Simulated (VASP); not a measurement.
VASP input:

INCAR:
```
SYSTEM = Al
PREC = Accurate
ENCUT = 400
EDIFF = 1E-6
NELM = 25
ALGO = VeryFast
LREAL = .FALSE.
LASPH = .TRUE.
ISMEAR = 1
SIGMA = 0.1
GGA = PE
LWAVE = .FALSE.
LCHARG = .FALSE.
ISIF = 2
HFSCREEN = 0.2
AEXX = 0.25
LHFCALC = .TRUE.
PRECFOCK = Fast
ISYM = 3
```

File KPOINTS:
```
Automatic mesh
0
Gamma
2 2 2
0 0 0
```

POSCAR:
```
Al
1
    0.0000000000     2.0250000000     2.0250000000
    2.0250000000     0.0000000000     2.0250000000
    2.0250000000     2.0250000000     0.0000000000
Al
1
Direct
  0.0000000000   0.0000000000   0.0000000000
```

POTCAR, in this order: Al (PBE.64 set). Program: vasp_std.

Output

### standard output
```
 POSCAR found type information on POSCAR Al
 POSCAR found :  1 types and       1 ions
 Reading from existing POTCAR
 Reading from existing POTCAR
 LDA part: xc-table for (Slater+PW92), standard interpolation
 POSCAR, INCAR and KPOINTS ok, starting setup
 WAVECAR not read
 entering main loop
       N       E                     dE             d eps       ncg     rms          rms(c)
RMM:   1    -0.104051214766E+03   -0.10405E+03   -0.30026E+02    15   0.196E+02
RMM:   2    -0.115463795098E+03   -0.11413E+02   -0.77480E+01    15   0.503E+01
RMM:   3    -0.115858171169E+03   -0.39438E+00   -0.50725E+00    15   0.154E+01
RMM:   4    -0.115908206106E+03   -0.50035E-01   -0.50602E-01    15   0.624E+00
RMM:   5    -0.115918238331E+03   -0.10032E-01   -0.86890E-02    15   0.271E+00
RMM:   6    -0.115918385819E+03   -0.14749E-03   -0.23435E-02    15   0.126E+00
RMM:   7    -0.115919590559E+03   -0.12047E-02   -0.91221E-03    15   0.710E-01
RMM:   8    -0.115919164732E+03    0.42583E-03   -0.49762E-03    15   0.456E-01
RMM:   9    -0.115919473438E+03   -0.30871E-03   -0.31625E-03    45   0.323E-01
RMM:  10    -0.115919281904E+03    0.19153E-03   -0.14305E-03    43   0.218E-01
RMM:  11    -0.115919335263E+03   -0.53359E-04   -0.25403E-04    43   0.117E-01
RMM:  12    -0.115919285950E+03    0.49313E-04   -0.22161E-05    42   0.357E-02    0.963E+00
RMM:  13     0.240530756274E+01    0.11832E+03   -0.59317E-01    57   0.709E+00    0.562E+00
RMM:  14     0.243329894161E+01    0.27991E-01   -0.32437E-03    34   0.410E-01    0.326E+00
RMM:  15     0.243916275164E+01    0.58638E-02   -0.11919E-03    34   0.242E-01    0.186E+00
RMM:  16     0.244110235898E+01    0.19396E-02   -0.46704E-04    35   0.147E-01    0.104E+00
RMM:  17     0.244168735897E+01    0.58500E-03   -0.18499E-04    35   0.919E-02    0.569E-01
RMM:  18     0.244180665061E+01    0.11929E-03   -0.74062E-05    34   0.588E-02    0.298E-01
RMM:  19     0.244179175294E+01   -0.14898E-04   -0.30220E-05    36   0.385E-02    0.147E-01
RMM:  20     0.244174921951E+01   -0.42533E-04   -0.12332E-05    37   0.253E-02    0.649E-02
RMM:  21     0.244171166745E+01   -0.37552E-04   -0.57364E-06    37   0.178E-02    0.224E-02
RMM:  22     0.244168352469E+01   -0.28143E-04   -0.35366E-06    33   0.119E-02    0.291E-02
RMM:  23     0.244167116600E+01   -0.12359E-04   -0.56640E-07    26   0.533E-03    0.206E-02
RMM:  24     0.244165895274E+01   -0.12213E-04   -0.22394E-07    24   0.332E-03    0.144E-02
RMM:  25     0.244165084415E+01   -0.81086E-05   -0.86882E-08    24   0.212E-03

 -----------------------------------------------------------------------------
|                                                                             |
|           W    W    AA    RRRRR   N    N  II  N    N   GGGG   !!!           |
|           W    W   A  A   R    R  NN   N  II  NN   N  G    G  !!!           |
|           W    W  A    A  R    R  N N  N  II  N N  N  G       !!!           |
|           W WW W  AAAAAA  RRRRR   N  N N  II  N  N N  G  GGG   !            |
|           WW  WW  A    A  R   R   N   NN  II  N   NN  G    G                |
|           W    W  A    A  R    R  N    N  II  N    N   GGGG   !!!           |
|                                                                             |
|     The electronic self-consistency was not achieved in the given           |
|     number of steps (NELM). The forces and other quantities evaluated       |
|     might not be reliable so examine the results carefully. If you find     |
|     spurious results, we suggest increasing NELM, if you were close to      |
|     convergence or switching to a different ALGO or adjusting the           |
|     density mixing parameters otherwise.                                    |
|                                                                             |
 -----------------------------------------------------------------------------

   1 F= 0.24416508E+01 E0= 0.24409261E+01  d E =0.217421E-02
```

File OUTCAR:
```
------------------------ aborting loop EDIFF was not reached (unconverged)  ----------------------------
  FORCE on cell =-STRESS in cart. coord.  units (eV):
  Direction    XX          YY          ZZ          XY          YZ          ZX
  --------------------------------------------------------------------------------------
  Total       -0.7337952     -0.7337952     -0.7337952      0.0000000      0.0000000     -0.0000000
  in kB      -70.7913810    -70.7913810    -70.7913810      0.0000000      0.0000000     -0.0000000
  external PRESSURE =     -70.7913810 kB  Pullay stress =       0.0000000 kB
  volume of cell :       16.61
      direct lattice vectors                 reciprocal lattice vectors
     0.000000000  2.025000000  2.025000000    -0.246913580  0.246913580  0.246913580
     2.025000000  0.000000000  2.025000000     0.246913580 -0.246913580  0.246913580
     2.025000000  2.025000000  0.000000000     0.246913580  0.246913580 -0.246913580
 POSITION                                       TOTAL-FORCE (eV/Angst)
 -----------------------------------------------------------------------------------
      0.00000      0.00000      0.00000        -0.000000      0.000000     -0.000000
 -----------------------------------------------------------------------------------
    total drift:                               -0.000001     -0.000000     -0.000001
  FREE ENERGIE OF THE ION-ELECTRON SYSTEM (eV)
  ---------------------------------------------------
  free  energy   TOTEN  =         2.4416508441 eV

  energy  without entropy=        2.4394766296  energy(sigma->0) =        2.44092611

  exchange ACFDT corr.  =        -0.00000000  see jH, gK, PRB 81, 115126
```
(Selected blocks of OUTCAR.)

### Question
From input and log, find the fault in this run and mend it.

### Answer
The cause: a hybrid functional was run with ALGO = VeryFast. The run did not converge; its last values are not results. Against the mended run on the same mesh, the energy per atom (σ→0) rises by 7.596 eV/atom; the pressure rises by 1.70 GPa. To mend it, set ALGO = Normal.

The mended run (HSE06 screened hybrid, plane waves, VASP's PBE PAW potentials (set 64)) converges, and its OSZICAR ends with
```
   1 F= -.51542442E+01 E0= -.51549689E+01  d E =0.217421E-02
```

The compound is Al in the fcc structure. The cell was not relaxed at this level. Both runs use a 2 × 2 × 2 k-mesh, which is far too coarse for a metal such as Al: the mended run is self-consistent, but its energy and pressure are not converged with the mesh.
